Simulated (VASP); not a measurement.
Method: PBE GGA, VASP's PBE PAW potentials (set 64) (plane waves; VASP).

The input files of a VASP run:

File POSCAR:
```
HfS2
1.0
  1.8150000000  -3.1436720000   0.0000000000
  1.8150000000   3.1436720000   0.0000000000
  0.0000000000   0.0000000000   5.8500000000
Hf S
1 2
direct
  0.0000000000   0.0000000000   0.0000000000
  0.3333330000   0.6666670000   0.2500000000
  0.6666670000   0.3333330000   0.7500000000
```

**KPOINTS**
```
Automatic mesh
0
Gamma
8 8 4
0 0 0
```

INCAR:
```
SYSTEM = HfS2
PREC = Accurate
ENCUT = 520
EDIFF = 1E-6
NELM = 100
ALGO = Normal
LREAL = .FALSE.
LASPH = .TRUE.
ISMEAR = 0
SIGMA = 0.05
GGA = PE
LMAXMIX = 6
LWAVE = .FALSE.
LCHARG = .FALSE.
ISIF = 2
```

POTCAR, in this order: Hf_sv S (PBE.64 set). Program: vasp_std.

What will the output report for the number of irreducible k-points (NKPTS), number of bands (NBANDS), largest plane-wave count, number of space-group operations, FFT grid (NGX, NGY, NGZ)?

number of irreducible k-points (NKPTS): 35
number of bands (NBANDS): 16
largest plane-wave count: 1822
number of space-group operations: 12
FFT grid (NGX, NGY, NGZ): 28 × 28 × 48

The compound is HfS2 in the 1T layered structure. The cell was not relaxed at this level. The run is one of a series of settings (ENCUT = 520, POTCAR Hf_sv S (PBE.64 set) against the base run), some of them coarse on purpose.
